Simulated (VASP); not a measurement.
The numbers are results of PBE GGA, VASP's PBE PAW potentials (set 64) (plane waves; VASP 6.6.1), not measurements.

VASP ran on this input.

File POSCAR:
```
Al35N35
1
    4.6932676572    -8.1289780179     0.0000000000
    4.6932676572     8.1289780179     0.0000000000
    0.0000000000     0.0000000000    10.0192026156
Al N
35 35
Direct
  0.2222220000   0.1111110000   0.2500000000
  0.1111110000   0.2222220000   0.0000000000
  0.2222220000   0.1111110000   0.7500000000
  0.1133600000   0.2265870000   0.5003830000
  0.2238100000   0.4399910000   0.2494160000
  0.1111110000   0.5555560000   0.0000000000
  0.2228900000   0.4401280000   0.7468710000
  0.1048100000   0.5546670000   0.5049030000
  0.2222220000   0.7777780000   0.2500000000
  0.1111110000   0.8888890000   0.0000000000
  0.2222220000   0.7777780000   0.7500000000
  0.1111110000   0.8888890000   0.5000000000
  0.5555560000   0.1111110000   0.2500000000
  0.4444440000   0.2222220000   0.0000000000
  0.5555560000   0.1111110000   0.7500000000
  0.4441350000   0.2187580000   0.5049380000
  0.5574250000   0.4490560000   0.2540410000
  0.4444440000   0.5555560000   0.0000000000
  0.5564410000   0.4405760000   0.7526900000
  0.5615140000   0.7786630000   0.2530780000
  0.4444440000   0.8888890000   0.0000000000
  0.5544260000   0.7795120000   0.7527160000
  0.4499880000   0.8937580000   0.5022510000
  0.8888890000   0.1111110000   0.2500000000
  0.7777780000   0.2222220000   0.0000000000
  0.8888890000   0.1111110000   0.7500000000
  0.7777780000   0.2222220000   0.5000000000
  0.8888890000   0.4444440000   0.2500000000
  0.7777780000   0.5555560000   0.0000000000
  0.8888890000   0.4444440000   0.7500000000
  0.7776750000   0.5610050000   0.5030250000
  0.8888890000   0.7777780000   0.2500000000
  0.7777780000   0.8888890000   0.0000000000
  0.8888890000   0.7777780000   0.7500000000
  0.7702820000   0.8858100000   0.4982250000
  0.2222220000   0.1111110000   0.4410000000
  0.1111110000   0.2222220000   0.1910000000
  0.2222220000   0.1111110000   0.9410000000
  0.1111110000   0.2222220000   0.6910000000
  0.1111110000   0.5555560000   0.1910000000
  0.2222220000   0.4444440000   0.9410000000
  0.1111110000   0.5555560000   0.6910000000
  0.2222220000   0.7777780000   0.4410000000
  0.1111110000   0.8888890000   0.1910000000
  0.2222220000   0.7777780000   0.9410000000
  0.1111110000   0.8888890000   0.6910000000
  0.5555560000   0.1111110000   0.4410000000
  0.4444440000   0.2222220000   0.1910000000
  0.5555560000   0.1111110000   0.9410000000
  0.4444440000   0.2222220000   0.6910000000
  0.5549060000   0.4475980000   0.4435610000
  0.4455620000   0.5558670000   0.1875580000
  0.5555560000   0.4444440000   0.9410000000
  0.4407310000   0.5569100000   0.6942120000
  0.5537430000   0.7800950000   0.4366460000
  0.4444440000   0.8888890000   0.1910000000
  0.5555560000   0.7777780000   0.9410000000
  0.4444440000   0.8888890000   0.6910000000
  0.8888890000   0.1111110000   0.4410000000
  0.7777780000   0.2222220000   0.1910000000
  0.8888890000   0.1111110000   0.9410000000
  0.7777780000   0.2222220000   0.6910000000
  0.8888890000   0.4444440000   0.4410000000
  0.7777780000   0.5555560000   0.1910000000
  0.8888890000   0.4444440000   0.9410000000
  0.7777780000   0.5555560000   0.6910000000
  0.8888890000   0.7777780000   0.4410000000
  0.7777780000   0.8888890000   0.1910000000
  0.8888890000   0.7777780000   0.9410000000
  0.7777780000   0.8888890000   0.6910000000
```

### KPOINTS
```
Automatic
0
G
1 1 1
```

### INCAR
```
ALGO=Fast
EDIFF=1E-5
EDIFFG=-0.03
ENCUT=400
GGA=PE
IBRION=2
ISIF=2
ISMEAR=0
ISPIN=2
ISYM=0
LASPH=.TRUE.
LCHARG=.FALSE.
LORBIT=10
LREAL=Auto
LWAVE=.FALSE.
MAGMOM=70*0.0286
NELECT=282.0
NELM=100
NELMIN=4
NSW=60
NUPDOWN=2
PREC=Normal
SIGMA=0.05
SYSTEM=Al35N35
```

POTCAR, in this order: Al N (PBE.64 set). Program: vasp_gam.

Output of the run:

File OSZICAR:
```
...
       N       E                     dE             d eps       ncg     rms          rms(c)
DAV:   1    -0.494859837243E+03   -0.64045E-03   -0.11565E-01   792   0.879E-01    0.333E-01
RMM:   2    -0.494860201480E+03   -0.36424E-03   -0.11207E-02   712   0.174E-01    0.685E-01
RMM:   3    -0.494859365737E+03    0.83574E-03   -0.31164E-03   714   0.102E-01    0.103E-01
RMM:   4    -0.494859556569E+03   -0.19083E-03   -0.68913E-04   708   0.447E-02    0.981E-02
RMM:   5    -0.494859546061E+03    0.10508E-04   -0.87707E-05   615   0.245E-02    0.189E-02
RMM:   6    -0.494859553078E+03   -0.70169E-05   -0.28662E-05   484   0.972E-03
  13 F= -.49485955E+03 E0= -.49485035E+03  d E =-.170012E-01  mag=     2.0000
       N       E                     dE             d eps       ncg     rms          rms(c)
DAV:   1    -0.494866303105E+03   -0.67570E-02   -0.18929E+00   712   0.349E+00    0.702E-01
RMM:   2    -0.494866659158E+03   -0.35605E-03   -0.66758E-02   712   0.496E-01    0.994E-01
RMM:   3    -0.494866240712E+03    0.41845E-03   -0.11590E-02   713   0.224E-01    0.171E-01
RMM:   4    -0.494866439112E+03   -0.19840E-03   -0.28227E-03   713   0.986E-02    0.226E-01
RMM:   5    -0.494866113050E+03    0.32606E-03   -0.72079E-04   713   0.600E-02    0.107E-01
RMM:   6    -0.494866111044E+03    0.20059E-05   -0.29205E-04   714   0.336E-02    0.444E-02
RMM:   7    -0.494866108928E+03    0.21161E-05   -0.80618E-05   590   0.163E-02
  14 F= -.49486611E+03 E0= -.49485852E+03  d E =-.655585E-02  mag=     2.0000
       N       E                     dE             d eps       ncg     rms          rms(c)
DAV:   1    -0.494866145310E+03   -0.34266E-04   -0.94521E-03   840   0.248E-01    0.741E-02
RMM:   2    -0.494866159818E+03   -0.14508E-04   -0.63005E-04   712   0.438E-02    0.126E-01
RMM:   3    -0.494866134862E+03    0.24956E-04   -0.13584E-04   616   0.228E-02    0.310E-02
RMM:   4    -0.494866136004E+03   -0.11423E-05   -0.42559E-05   503   0.104E-02
  15 F= -.49486614E+03 E0= -.49485871E+03  d E =-.658293E-02  mag=     2.0000
       N       E                     dE             d eps       ncg     rms          rms(c)
DAV:   1    -0.494869310443E+03   -0.31756E-02   -0.13162E+00   712   0.286E+00    0.322E-01
RMM:   2    -0.494870381818E+03   -0.10714E-02   -0.25010E-02   712   0.334E-01    0.385E-01
RMM:   3    -0.494870439356E+03   -0.57538E-04   -0.33149E-03   713   0.130E-01    0.114E-01
RMM:   4    -0.494870381035E+03    0.58321E-04   -0.11946E-03   714   0.647E-02    0.148E-01
RMM:   5    -0.494870232556E+03    0.14848E-03   -0.41624E-04   715   0.410E-02    0.731E-02
RMM:   6    -0.494870218524E+03    0.14032E-04   -0.15845E-04   678   0.249E-02    0.288E-02
RMM:   7    -0.494870220924E+03   -0.23999E-05   -0.40729E-05   527   0.116E-02
  16 F= -.49487022E+03 E0= -.49486326E+03  d E =-.408492E-02  mag=     2.0000
       N       E                     dE             d eps       ncg     rms          rms(c)
DAV:   1    -0.494870315619E+03   -0.97095E-04   -0.57197E-02   816   0.597E-01    0.803E-02
RMM:   2    -0.494870360138E+03   -0.44519E-04   -0.12393E-03   712   0.727E-02    0.993E-02
RMM:   3    -0.494870364250E+03   -0.41121E-05   -0.17618E-04   694   0.296E-02    0.321E-02
RMM:   4    -0.494870362786E+03    0.14645E-05   -0.73741E-05   572   0.152E-02
  17 F= -.49487036E+03 E0= -.49486388E+03  d E =-.422678E-02  mag=     2.0000
       N       E                     dE             d eps       ncg     rms          rms(c)
DAV:   1    -0.494871823070E+03   -0.14588E-02   -0.10446E+00   712   0.251E+00    0.212E-01
RMM:   2    -0.494872922478E+03   -0.10994E-02   -0.17634E-02   712   0.286E-01    0.194E-01
RMM:   3    -0.494873025667E+03   -0.10319E-03   -0.23912E-03   721   0.105E-01    0.855E-02
RMM:   4    -0.494872941817E+03    0.83850E-04   -0.63643E-04   713   0.505E-02    0.989E-02
RMM:   5    -0.494872882446E+03    0.59371E-04   -0.28766E-04   719   0.321E-02    0.655E-02
RMM:   6    -0.494872864771E+03    0.17675E-04   -0.11108E-04   670   0.214E-02    0.200E-02
RMM:   7    -0.494872867442E+03   -0.26711E-05   -0.25902E-05   475   0.950E-03
  18 F= -.49487287E+03 E0= -.49486656E+03  d E =-.250466E-02  mag=     2.0000
       N       E                     dE             d eps       ncg     rms          rms(c)
DAV:   1    -0.494872893623E+03   -0.28852E-04   -0.31655E-02   800   0.438E-01    0.483E-02
RMM:   2    -0.494872927694E+03   -0.34071E-04   -0.62305E-04   712   0.528E-02    0.541E-02
RMM:   3    -0.494872932294E+03   -0.45999E-05   -0.87919E-05   615   0.204E-02    0.216E-02
RMM:   4    -0.494872930548E+03    0.17467E-05   -0.31946E-05   487   0.101E-02
  19 F= -.49487293E+03 E0= -.49486688E+03  d E =-.256776E-02  mag=     2.0000
       N       E                     dE             d eps       ncg     rms          rms(c)
DAV:   1    -0.494873462317E+03   -0.53002E-03   -0.76350E-01   712   0.208E+00    0.145E-01
RMM:   2    -0.494874222759E+03   -0.76044E-03   -0.11509E-02   712   0.225E-01    0.112E-01
RMM:   3    -0.494874263355E+03   -0.40596E-04   -0.15456E-03   719   0.807E-02    0.622E-02
RMM:   4    -0.494874187043E+03    0.76312E-04   -0.38308E-04   713   0.396E-02    0.614E-02
RMM:   5    -0.494874172990E+03    0.14054E-04   -0.19763E-04   674   0.250E-02    0.692E-02
RMM:   6    -0.494874147119E+03    0.25871E-04   -0.77583E-05   603   0.170E-02    0.134E-02
RMM:   7    -0.494874150016E+03   -0.28967E-05   -0.17117E-05   454   0.785E-03
  20 F= -.49487415E+03 E0= -.49486825E+03  d E =-.121947E-02  mag=     2.0000
       N       E                     dE             d eps       ncg     rms          rms(c)
DAV:   1    -0.494874151752E+03   -0.46331E-05   -0.19619E-03   792   0.106E-01    0.146E-02
RMM:   2    -0.494874154533E+03   -0.27809E-05   -0.46515E-05   511   0.136E-02    0.233E-02
RMM:   3    -0.494874153915E+03    0.61790E-06   -0.74300E-06   405   0.568E-03    0.890E-03
RMM:   4    -0.494874153576E+03    0.33879E-06   -0.26584E-06   323   0.290E-03
  21 F= -.49487415E+03 E0= -.49486828E+03  d E =-.122303E-02  mag=     2.0000
       N       E                     dE             d eps       ncg     rms          rms(c)
DAV:   1    -0.494874579765E+03   -0.42585E-03   -0.41956E-01   712   0.143E+00    0.122E-01
RMM:   2    -0.494874935195E+03   -0.35543E-03   -0.62083E-03   712   0.155E-01    0.114E-01
RMM:   3    -0.494874986782E+03   -0.51587E-04   -0.88568E-04   721   0.578E-02    0.587E-02
RMM:   4    -0.494874955071E+03    0.31711E-04   -0.26077E-04   701   0.293E-02    0.711E-02
RMM:   5    -0.494874916867E+03    0.38204E-04   -0.10506E-04   619   0.185E-02    0.328E-02
RMM:   6    -0.494874912591E+03    0.42757E-05   -0.39977E-05   521   0.117E-02
  22 F= -.49487491E+03 E0= -.49486905E+03  d E =-.759015E-03  mag=     2.0000
       N       E                     dE             d eps       ncg     rms          rms(c)
DAV:   1    -0.494874917576E+03   -0.70903E-06   -0.14624E-02   776   0.266E-01    0.287E-02
RMM:   2    -0.494874928600E+03   -0.11023E-04   -0.23108E-04   711   0.302E-02    0.259E-02
RMM:   3    -0.494874932288E+03   -0.36889E-05   -0.34239E-05   470   0.118E-02    0.144E-02
RMM:   4    -0.494874931614E+03    0.67424E-06   -0.12394E-05   446   0.603E-03
  23 F= -.49487493E+03 E0= -.49486913E+03  d E =-.778038E-03  mag=     2.0000
       N       E                     dE             d eps       ncg     rms          rms(c)
DAV:   1    -0.494875129817E+03   -0.19753E-03   -0.27173E-01   712   0.116E+00    0.114E-01
RMM:   2    -0.494875363571E+03   -0.23375E-03   -0.45564E-03   712   0.132E-01    0.111E-01
RMM:   3    -0.494875400294E+03   -0.36723E-04   -0.66500E-04   720   0.496E-02    0.518E-02
RMM:   4    -0.494875376166E+03    0.24128E-04   -0.18949E-04   677   0.249E-02    0.576E-02
RMM:   5    -0.494875348599E+03    0.27567E-04   -0.68255E-05   581   0.156E-02    0.243E-02
RMM:   6    -0.494875347552E+03    0.10473E-05   -0.28762E-05   478   0.989E-03
  24 F= -.49487535E+03 E0= -.49486965E+03  d E =-.415937E-03  mag=     2.0000
```

### OUTCAR
```
------------------------ aborting loop because EDIFF is reached ----------------------------------------
  FORCE on cell =-STRESS in cart. coord.  units (eV):
  Direction    XX          YY          ZZ          XY          YZ          ZX
  --------------------------------------------------------------------------------------
  Total       10.5459606      6.8079238      7.5663488     -3.5005352      0.2827148     -0.0749327
  in kB       22.1015279     14.2675972     15.8570543     -7.3361906      0.5924950     -0.1570389
  external PRESSURE =      17.4087265 kB  Pullay stress =       0.0000000 kB
  volume of cell :      764.49
      direct lattice vectors                 reciprocal lattice vectors
     4.693267657 -8.128978018  0.000000000     0.106535582 -0.061508347  0.000000000
     4.693267657  8.128978018  0.000000000     0.106535582  0.061508347  0.000000000
     0.000000000  0.000000000 10.019202616     0.000000000  0.000000000  0.099808342
  FREE ENERGIE OF THE ION-ELECTRON SYSTEM (eV)
  ---------------------------------------------------
  free  energy   TOTEN  =      -494.8753475515 eV

  energy  without entropy=     -494.8639569224  energy(sigma->0) =     -494.86965224

 total charge

# of ion       s       p       d       tot
------------------------------------------
    1        0.363   0.435   0.000   0.798
    2        0.365   0.444   0.000   0.809
    3        0.366   0.445   0.000   0.810
    4        0.374   0.386   0.000   0.760
    5        0.384   0.402   0.000   0.787
    6        0.365   0.443   0.000   0.808
    7        0.360   0.444   0.000   0.805
    8        0.375   0.387   0.000   0.762
    9        0.363   0.435   0.000   0.798
   10        0.364   0.437   0.000   0.801
   11        0.366   0.445   0.000   0.810
   12        0.367   0.424   0.000   0.790
   13        0.364   0.435   0.000   0.799
   14        0.365   0.444   0.000   0.810
   15        0.365   0.440   0.000   0.805
   16        0.369   0.446   0.000   0.815
   17        0.363   0.436   0.000   0.799
   18        0.353   0.421   0.000   0.774
   19        0.365   0.446   0.000   0.811
   20        0.363   0.436   0.000   0.799
   21        0.365   0.444   0.000   0.810
   22        0.365   0.446   0.000   0.811
   23        0.369   0.445   0.000   0.814
   24        0.363   0.436   0.000   0.798
   25        0.364   0.439   0.000   0.803
   26        0.365   0.442   0.000   0.806
   27        0.362   0.434   0.000   0.796
   28        0.363   0.435   0.000   0.798
   29        0.365   0.444   0.000   0.810
   30        0.365   0.442   0.000   0.806
   31        0.369   0.443   0.000   0.812
   32        0.364   0.439   0.000   0.803
   33        0.365   0.444   0.000   0.810
   34        0.364   0.438   0.000   0.802
   35        0.369   0.443   0.000   0.812
   36        1.235   2.552   0.000   3.787
   37        1.237   2.589   0.000   3.826
   38        1.230   2.598   0.000   3.828
   39        1.239   2.589   0.000   3.828
   40        1.237   2.588   0.000   3.824
   41        1.232   2.602   0.000   3.834
   42        1.239   2.590   0.000   3.829
   43        1.235   2.552   0.000   3.787
   44        1.229   2.590   0.000   3.819
   45        1.230   2.598   0.000   3.828
   46        1.230   2.600   0.000   3.830
   47        1.237   2.564   0.000   3.801
   48        1.230   2.597   0.000   3.826
   49        1.230   2.602   0.000   3.831
   50        1.230   2.599   0.000   3.828
   51        1.257   2.497   0.000   3.754
   52        1.234   2.570   0.000   3.804
   53        1.233   2.601   0.000   3.834
   54        1.241   2.581   0.000   3.822
   55        1.257   2.496   0.000   3.753
   56        1.230   2.597   0.000   3.827
   57        1.233   2.601   0.000   3.834
   58        1.229   2.598   0.000   3.828
   59        1.236   2.576   0.000   3.812
   60        1.228   2.591   0.000   3.819
   61        1.230   2.602   0.000   3.832
   62        1.229   2.595   0.000   3.824
   63        1.236   2.577   0.000   3.813
   64        1.230   2.597   0.000   3.827
   65        1.230   2.602   0.000   3.833
   66        1.230   2.597   0.000   3.827
   67        1.230   2.598   0.000   3.828
   68        1.230   2.597   0.000   3.827
   69        1.229   2.592   0.000   3.821
   70        1.230   2.597   0.000   3.827
--------------------------------------------------
tot         55.976 105.716   0.000 161.693

 magnetization (x)

# of ion       s       p       d       tot
------------------------------------------
    1       -0.000  -0.000   0.000  -0.000
    2        0.002   0.003   0.000   0.005
    3        0.001   0.003   0.000   0.005
    4        0.006   0.023   0.000   0.029
    5        0.039   0.043   0.000   0.082
    6        0.001   0.003   0.000   0.004
    7       -0.000   0.002   0.000   0.002
    8        0.007   0.024   0.000   0.031
    9       -0.000  -0.000   0.000  -0.000
   10        0.000   0.001   0.000   0.001
   11        0.001   0.003   0.000   0.005
...
```
(Selected blocks of OUTCAR.)

CONTCAR:
```
Al35N35
   1.00000000000000
     4.6932676571999998   -8.1289780178999997    0.0000000000000000
     4.6932676571999998    8.1289780178999997    0.0000000000000000
     0.0000000000000000    0.0000000000000000   10.0192026155999994
  Al              N
    35    35
Direct
     0.2215793606171809    0.1133070321222071    0.2515532911174530
     0.1092707784773640    0.2211707338388608    0.9974534957813206
     0.2215647883144713    0.1106059825129490    0.7502326232228249
     0.1162239236603662    0.2452556246935595    0.5016519793527695
     0.2228915167862679    0.4442087588400077    0.2483231085083888
     0.1093307774682152    0.5548289183032987    0.9978245994940680
     0.2214286932551137    0.4443272629870797    0.7467522865539122
     0.1155334728200604    0.5383632322634839    0.5026307960787599
     0.2216219535837901    0.7748284919757786    0.2516166212069422
     0.1113657607171894    0.8891118916829194    0.0019955685293363
     0.2215718501821848    0.7782363163729458    0.7506035588097446
     0.1118781470858601    0.8894260671858882    0.5002545093403855
     0.5538329462104720    0.1102777973265142    0.2516945487342602
     0.4441017628047932    0.2214750119754985    0.0005173935694589
     0.5547495358585177    0.1109658378536567    0.7495713479434524
     0.4424863505533889    0.2245609229729340    0.5013508988446952
     0.5540959678010744    0.4454310651343328    0.2484404310064141
     0.4431978618450654    0.5550805609170423    0.9869432560797239
     0.5537109325408892    0.4455895596016704    0.7496430246119168
     0.5541901926825196    0.7754229824507695    0.2485474561485107
     0.4441901966928076    0.8895881439851504    0.0006761575892569
     0.5538385515889303    0.7753777443177938    0.7497551944755977
     0.4425246148689408    0.8848200166113127    0.5014331161353648
     0.8890204151968866    0.1109851597709538    0.2510088854389917
     0.7764748341513942    0.2216993792050356    0.0002577714637253
     0.8881012523488920    0.1103610978710658    0.7494993916059431
     0.7790621266559433    0.2230906934590141    0.4995062858620108
     0.8890790206548892    0.4448080183734579    0.2511325051325967
     0.7776964952077846    0.5551639260711737    0.0004825060721998
     0.8878767768961535    0.4448867546071983    0.7498799560428543
     0.7792877148973534    0.5564254401167933    0.5001018209380773
     0.8887598713155908    0.7777736051294356    0.2505187725434673
     0.7778232332651190    0.8895570488098917    0.0004558892818440
     0.8883618343518607    0.7777487823246039    0.7496124297777558
     0.7795169195617662    0.8902451257135756    0.5000110527563404
     0.2208472359484191    0.1164755397599264    0.4429997033315757
     0.1083491635209905    0.2185988332447324    0.1869102876490237
     0.2221023377179728    0.1098336194500224    0.9414651455591375
     0.1091859076384185    0.2180749649188479    0.6957394519009644
     0.1086810488991472    0.5560156923611983    0.1875075254635084
     0.2156304910075875    0.4412072702161563    0.9422298617774827
     0.1089463933348788    0.5583878076624100    0.6964006231268108
     0.2207286995291430    0.7709912922063988    0.4431067639786422
     0.1118932563342663    0.8891893466285664    0.1936578611960082
     0.2221137770848893    0.7790945117821818    0.9418229677493687
     0.1107899594690631    0.8889730215180558    0.6913382951233562
     0.5539714099991174    0.1104197211744891    0.4427702848096290
     0.4426072908055150    0.2202445388861827    0.1904164350696909
     0.5550476411079033    0.1110064047806167    0.9409268459430929
     0.4436568399016499    0.2215183345214269    0.6921177116667719
     0.5690003639836810    0.4329553027920343    0.4331935750538928
     0.4448413803516392    0.5557758614423807    0.1836720812896775
     0.5580271597577101    0.4413240494377291    0.9431520777906708
     0.4430466438277075    0.5551976424367926    0.7224504917723744
     0.5692166829257477    0.8031996216339883    0.4331867012308786
     0.4426457549115216    0.8890709688767987    0.1905752020983313
     0.5581426041718801    0.7837243592951106    0.9432200709463886
     0.4436130894473422    0.8892587998294125    0.6922466638094971
     0.8913871528462982    0.1139672486667738    0.4409489795474265
     0.7761812516641950    0.2215095538678540    0.1916694140638285
     0.8864882729528881    0.1105442272224584    0.9406199120809355
     0.7766206003231190    0.2219596276281235    0.6913157522514469
     0.8912276345014850    0.4446275402691638    0.4410642512929525
     0.7794193717439984    0.5570663745289532    0.1901649262357161
     0.8864988605452108    0.4429384113052076    0.9409630370679578
     0.7774716717930040    0.5560338085645198    0.6914020909137354
     0.8906572953652654    0.7788510533402621    0.4417287926854137
     0.7793760791346015    0.8890528517897851    0.1901472114717800
     0.8894200395774846    0.7781767713070609    0.9411351745107734
     0.7776242069571646    0.8887110392765383    0.6913152994909826
```

At this cut-off the stress carries a Pulay error, which pulls relaxed volumes low. The cell is charged, with a uniform compensating background. The supercell is sampled at Γ alone, which is coarse: total energies, pressure and levels can be off, energies of defects by several tenths of an eV.

The cell is a supercell with a defect, built from AlN (wurtzite): vac_Al-vac_N, charge -2.
